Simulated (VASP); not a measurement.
# Sc in VASP: single point with RPBE

Aim: the single point of Sc with RPBE.

Everything below comes from runs of VASP 6.6.1. Logs are shortened: lines on timing, memory, paths and dates and some standing lists are left out, and cuts for length are marked.

### 1 Starting point

The cell holds a slab with vacuum, 1 atom: a = 5.400 Å, b = 5.400 Å, c = 27.341 Å, α = 90.00°, β = 90.00°, γ = 60.00°.

The cell was built by a generator and needn't be a form met in nature.

### 2 Single point, RPBE, collinear spin, typed start

The input, INCAR:

```
SYSTEM = Sc
ALGO = Normal
DIPOL = 0.5 0.5 0.638
EDIFF = 1E-7
ENCUT = 520
GGA = RP
IDIPOL = 3
ISIF = 2
ISMEAR = -1
ISPIN = 2
LASPH = .True.
LCHARG = .False.
LDIPOL = .True.
LMAXMIX = 4
LORBIT = 11
LREAL = .False.
LWAVE = .False.
MAGMOM = 1
NBANDS = 16
NELM = 150
PREC = Accurate
SIGMA = 0.1
```

The input, KPOINTS:

```
k-points
0
Gamma
  7 7 1
  0 0 0
```

The input, POSCAR:

```
Sc
1.0
    5.4000000000      0.0000000000      0.0000000000
    2.7000000000      4.6765371804      0.0000000000
    0.0000000000      0.0000000000     27.3405815913
Sc
1
Direct
    0.1666666667      0.1666666667      0.6379105352
```

Potentials or basis: VASP PAW PBE potentials, release 64 (Sc_sv).

Launch:

```bash
cat potpaw_PBE.64/Sc_sv/POTCAR > POTCAR
mpirun -np 1 vasp_std > vasp.out
```

OUTCAR:

```text
SYSTEM = Sc
   EDIFF = 1E-7
   ENCUT = 520
   GGA = RP
   ISIF = 2
   ISMEAR = -1
   ISPIN = 2
   LASPH = .True.
   LORBIT = 11
   LREAL = .False.
   NELM = 150
   PREC = Accurate

 ion  position               nearest neighbor table
   1  0.167  0.167  0.638-

  LATTYP: Found a hexagonal cell.
 ALAT       =     5.4000000000
 C/A-ratio  =     5.0630706651

  Lattice vectors:

 A1 = (  -2.7000000000,  -4.6765371804,   0.0000000000)
 A2 = (   5.4000000000,   0.0000000000,   0.0000000000)
 A3 = (   0.0000000000,   0.0000000000,  27.3405815913)

Analysis of symmetry for initial positions (statically):
=====================================================================
 Subroutine PRICEL returns:
 Original cell was already a primitive cell.

 Routine SETGRP: Setting up the symmetry group for a
 hexagonal supercell.

 Subroutine GETGRP returns: Found 24 space group operations
 (whereof  2 operations were pure point group operations)
 out of a pool of 24 trial point group operations.

The static configuration has the point symmetry C_1h.
 The point group associated with its full space group is D_6h.

Analysis of symmetry for dynamics (positions and initial velocities):
=====================================================================
 Subroutine PRICEL returns:
 Original cell was already a primitive cell.

 Routine SETGRP: Setting up the symmetry group for a
 hexagonal supercell.

 Subroutine GETGRP returns: Found 24 space group operations
 (whereof  2 operations were pure point group operations)
 out of a pool of 24 trial point group operations.

The dynamic configuration has the point symmetry C_1h.
 The point group associated with its full space group is D_6h.

Analysis of structural, dynamic, and magnetic symmetry:
=====================================================================
 Subroutine PRICEL returns:
 Original cell was already a primitive cell.

 Routine SETGRP: Setting up the symmetry group for a
 hexagonal supercell.

 Subroutine GETGRP returns: Found 24 space group operations
 (whereof  2 operations were pure point group operations)
 out of a pool of 24 trial point group operations.

The overall configuration has the point symmetry C_1h.
 The point group associated with its full space group is D_6h.

 Subroutine INISYM returns: Found 24 space group operations
 (whereof  2 operations are pure point group operations),
 and found     1 'primitive' translations

----------------------------------------------------------------------------------------

                                     Primitive cell

  volume of cell :     690.4399

  direct lattice vectors                    reciprocal lattice vectors
     5.400000000  0.000000000  0.000000000     0.185185185 -0.106916717  0.000000000
     2.700000000  4.676537180  0.000000000     0.000000000  0.213833433  0.000000000
     0.000000000  0.000000000 27.340581591     0.000000000  0.000000000  0.036575667

  length of vectors
     5.400000000  5.400000000 27.340581591     0.213833433  0.213833433  0.036575667

  position of ions in fractional coordinates (direct lattice)
     0.166666667  0.166666667  0.637910535

  ion indices of the primitive-cell ions
   primitive index   ion index
                 1           1

----------------------------------------------------------------------------------------

 KPOINTS: k-points

Automatic generation of k-mesh.
 Grid dimensions read from file:
 generate k-points for:    7    7    1

 Generating k-lattice:

  Cartesian coordinates                     Fractional coordinates (reciprocal lattice)
     0.026455026 -0.015273817  0.000000000     0.142857143  0.000000000  0.000000000
     0.000000000  0.030547633  0.000000000     0.000000000  0.142857143  0.000000000
     0.000000000  0.000000000  0.036575667     0.000000000  0.000000000  1.000000000

  Length of vectors
     0.030547633  0.030547633  0.036575667

  Shift w.r.t. Gamma in fractional coordinates (k-lattice)
     0.000000000  0.000000000  0.000000000

 Subroutine IBZKPT returns following result:
 ===========================================

 Found      8 irreducible k-points:

 Following reciprocal coordinates:
            Coordinates               Weight
  0.000000  0.000000  0.000000      1.000000
  0.142857  0.000000  0.000000      6.000000
  0.285714  0.000000  0.000000      6.000000
  0.428571  0.000000  0.000000      6.000000
  0.285714  0.142857  0.000000      6.000000
  0.428571  0.142857  0.000000     12.000000
 -0.428571  0.142857  0.000000      6.000000
 -0.428571  0.285714  0.000000      6.000000
   k-points           NKPTS =      8   k-points in BZ     NKDIM =      8   number of bands    NBANDS=     16
   number of dos      NEDOS =    301   number of ions     NIONS =      1
   total plane-waves  NPLWV = 336000
   dimension x,y,z NGX =    40 NGY =   40 NGZ =  210
   dimension x,y,z NGXF=    80 NGYF=   80 NGZF=  420
   ions per type =               1
   NGX,Y,Z   is equivalent  to a cutoff of  12.31, 12.31, 12.77 a.u.
   NGXF,Y,Z  is equivalent  to a cutoff of  24.63, 24.63, 25.54 a.u.
 SYSTEM =  Sc
   PREC   = accura    normal or accurate (medium, high low for compatibility)
   ISTART =      0    job   : 0-new  1-cont  2-samecut
   ICHARG =      2    charge: 1-file 2-atom 10-const
   ISPIN  =      2    spin polarized calculation?
   LNONCOLLINEAR =      F non collinear calculations
   LSORBIT =      F    spin-orbit coupling
   LASPH  =      T    aspherical Exc in radial PAW
   ENCUT  =  520.0 eV  38.22 Ry    6.18 a.u.  10.04 10.04 50.84*2*pi/ulx,y,z
   NELM   =    150;   NELMIN=  2; NELMDL= -5     # of ELM steps
   EDIFF  = 0.1E-06   stopping-criterion for ELM
   LREAL  =      F    real-space projection
   EDIFFG = 0.1E-05   stopping-criterion for IOM
   NSW    =      0    number of steps for IOM
   IBRION =     -1    ionic relax: 0-MD 1-quasi-New 2-CG
   NFREE  =      0    steps in history (QN), initial steepest desc. (CG)
   ISIF   =      2    stress and relaxation
   ISYM   =      2    0-nonsym 1-usesym 2-fastsym
   POTIM  = 0.5000    time-step for ionic-motion
   TEBEG  =    0.0;   TEEND  =   0.0 temperature during run
   PSTRESS=    0.0 pullay stress
   NELECT =      11.0000    total number of electrons
   NUPDOWN=      -1.0000    fix difference up-down
   EMIN   =  10.00;   EMAX   =-10.00  energy-range for DOS
   EFERMI =   0.00;   METHOD = LEGACY
   ISMEAR =    -1;   SIGMA  =   0.10  broadening in eV -4-tet -1-fermi 0-gaus
   EFERMI_NEDOS =   21; number of points for ismear=-14 and -15
   IALGO  =     38    algorithm
   IMIX   =      4    mixing-type and parameters
     AMIX     =   0.40;   BMIX     =  1.00
     AMIX_MAG =   1.60;   BMIX_MAG =  1.00
  volume/ion in A,a.u.               =     690.44      4659.32
  Fermi-wavevector in a.u.,A,eV,Ry     =   0.411937  0.778447  2.308797  0.169692
  Thomas-Fermi vector in A             =   1.368577
   LORBIT       =     11    0 simple, 1 ext, 2 COOP (PROOUT), +10 PAW based schemes
   GGA     = RP    functional components
   LHFCALC =     F    Hartree Fock is set to
   AEXX    =    0.0000 exact exchange contribution
   IVDW    =     0    specifies the selected vdW correction
   LEPSILON=     F    determine dielectric tensor
   LRPA    =     F    only Hartree local field effects (RPA)
 spin polarized calculation
  energy-cutoff  :      520.00
  volume of cell :      690.44
 maximum number of plane-waves:     18640
   NGX = 21   NGY = 21   NGZ =101

 dipolmoment           0.000000      0.000000     -0.000001 electrons x Angstroem

 number of electron      11.0000000 magnetization       1.2535690

 dipolmoment           0.000000      0.000000      0.000001 electrons x Angstroem

 Free energy of the ion-electron system (eV)
  ---------------------------------------------------
  ext. energy  EPLUGINS =         0.00000000
  ---------------------------------------------------
  free energy    TOTEN  =        -2.39336431 eV

  energy without entropy =       -2.13596647  energy(sigma->0) =       -2.26466539

 E-fermi :  -2.9621     XC(G=0):  -1.1490

 val. band max:       -3.0262370868   @ k =  -0.4286   0.1429   0.0000
 cond. band min:      -2.9529722278   @ k =   0.4286   0.0000   0.0000
 fundamental gap:      0.0732648590
 Fermi energy:        -2.9621395389

 spin component 1

 k-point     1 :       0.0000    0.0000    0.0000
  band No.  band energies     occupation
      1     -54.6016      1.00000
      2     -33.1843      1.00000
      3     -33.1843      1.00000
      4     -33.1454      1.00000
      5      -4.7006      1.00000
      6      -2.9221      0.40124
[... 8 lines left out ...]
     15       1.1721      0.00000
     16       1.3928      0.00000

 k-point     2 :       0.1429    0.0000    0.0000
  band No.  band energies     occupation
      1     -54.6016      1.00000
      2     -33.1843      1.00000
      3     -33.1843      1.00000
      4     -33.1454      1.00000
      5      -4.5649      1.00000
      6      -2.9099      0.37228
[... 8 lines left out ...]
     15       0.6810      0.00000
     16       1.1929      0.00000

 k-point     3 :       0.2857    0.0000    0.0000
  band No.  band energies     occupation
      1     -54.6016      1.00000
      2     -33.1845      1.00000
      3     -33.1843      1.00000
      4     -33.1454      1.00000
      5      -4.1832      1.00000
      6      -2.9050      0.36097
[... 8 lines left out ...]
     15       0.9316      0.00000
     16       1.0932      0.00000
[... 58 lines left out ...]
 k-point     7 :      -0.4286    0.1429    0.0000
  band No.  band energies     occupation
      1     -54.6016      1.00000
      2     -33.1847      1.00000
      3     -33.1844      1.00000
      4     -33.1454      1.00000
      5      -3.5475      0.99714
      6      -2.9460      0.45974
[... 8 lines left out ...]
     15       1.7136      0.00000
     16       1.8004      0.00000

 k-point     8 :      -0.4286    0.2857    0.0000
  band No.  band energies     occupation
      1     -54.6016      1.00000
      2     -33.1846      1.00000
      3     -33.1845      1.00000
      4     -33.1454      1.00000
      5      -3.4535      0.99271
      6      -2.9200      0.39630
[... 8 lines left out ...]
     15       1.6184      0.00000
     16       1.8081      0.00000
 Fermi energy:        -2.9621395389

 spin component 2

 k-point     1 :       0.0000    0.0000    0.0000
  band No.  band energies     occupation
      1     -53.7619      1.00000
      2     -32.3842      1.00000
      3     -32.3842      1.00000
      4     -32.1779      1.00000
      5      -4.4328      1.00000
      6      -2.1786      0.00040
[... 8 lines left out ...]
     15       1.2329      0.00000
     16       1.4402      0.00000

 k-point     2 :       0.1429    0.0000    0.0000
  band No.  band energies     occupation
      1     -53.7619      1.00000
      2     -32.3843      1.00000
      3     -32.3842      1.00000
      4     -32.1779      1.00000
      5      -4.2876      1.00000
      6      -2.2151      0.00057
[... 8 lines left out ...]
     15       0.9009      0.00000
     16       1.3716      0.00000

 k-point     3 :       0.2857    0.0000    0.0000
  band No.  band energies     occupation
      1     -53.7619      1.00000
      2     -32.3845      1.00000
      3     -32.3842      1.00000
      4     -32.1779      1.00000
      5      -3.8676      0.99988
      6      -2.2900      0.00120
[... 8 lines left out ...]
     15       1.0351      0.00000
     16       1.0877      0.00000
[... 58 lines left out ...]
 k-point     7 :      -0.4286    0.1429    0.0000
  band No.  band energies     occupation
      1     -53.7619      1.00000
      2     -32.3846      1.00000
      3     -32.3844      1.00000
      4     -32.1779      1.00000
      5      -3.0262      0.65497
      6      -2.2972      0.00129
[... 8 lines left out ...]
     15       1.8741      0.00000
     16       1.8793      0.00000

 k-point     8 :      -0.4286    0.2857    0.0000
  band No.  band energies     occupation
      1     -53.7619      1.00000
      2     -32.3846      1.00000
      3     -32.3845      1.00000
      4     -32.1779      1.00000
      5      -2.8975      0.34384
      6      -2.3879      0.00320
[... 8 lines left out ...]
     15       1.7414      0.00000
     16       1.9755      0.00000

------------------------ aborting loop because EDIFF is reached ----------------------------------------

 vacuum level on the upper side and lower side of the slab       (xc-potential included)         0.002         0.002

  FORCE on cell =-STRESS in cart. coord.  units (eV):
  Direction    XX          YY          ZZ          XY          YZ          ZX
  --------------------------------------------------------------------------------------
  -------------------------------------------------------------------------------------
  Total       -1.2897811     -1.2897811     -0.0088133      0.0000000      0.0000000      0.0000000
  in kB       -2.9929584     -2.9929584     -0.0204514      0.0000000      0.0000000      0.0000000
  external PRESSURE =      -2.0021227 kB  Pullay stress =       0.0000000 kB

 VOLUME and BASIS-vectors are now :
 -----------------------------------------------------------------------------
  energy-cutoff  :      520.00
  volume of cell :      690.44
      direct lattice vectors                 reciprocal lattice vectors
     5.400000000  0.000000000  0.000000000     0.185185185 -0.106916717  0.000000000
     2.700000000  4.676537180  0.000000000     0.000000000  0.213833433  0.000000000
     0.000000000  0.000000000 27.340581591     0.000000000  0.000000000  0.036575667

 POSITION                                       TOTAL-FORCE (eV/Angst)
 -----------------------------------------------------------------------------------
      1.35000      0.77942     17.44085         0.000000      0.000000      0.000000
 -----------------------------------------------------------------------------------
    total drift:                               -0.000000     -0.000000      0.000014

  FREE ENERGIE OF THE ION-ELECTRON SYSTEM (eV)
  ---------------------------------------------------
  free  energy   TOTEN  =        -2.3933643149 eV

  energy  without entropy=       -2.1359664706  energy(sigma->0) =       -2.26466539

 vacuum level on the upper side and lower side of the slab         0.382         0.382

 total charge

# of ion       s       p       d       tot
------------------------------------------
    1        2.322   5.941   0.932   9.195

 magnetization (x)

# of ion       s       p       d       tot
------------------------------------------
    1        0.057   0.001   0.868   0.927
```

Run time: 7.8 min. Hardware: 1 thread of Intel Xeon Platinum 8488C (Sapphire Rapids), shared host; peak memory 1 GiB.

Results:

```yaml
Free_energy: -2.3934 eV
Band_gap_on_the_k_mesh: none (metal or under the smearing width)
Net_moment: 1.25 μB per cell
Site_moments: Sc +0.93 μB
Valence_electrons_inside_the_program's_atomic_spheres: Sc 9.20
```

Caveat: the PAW data sets were made with another functional, which shifts forces and pressure a little.
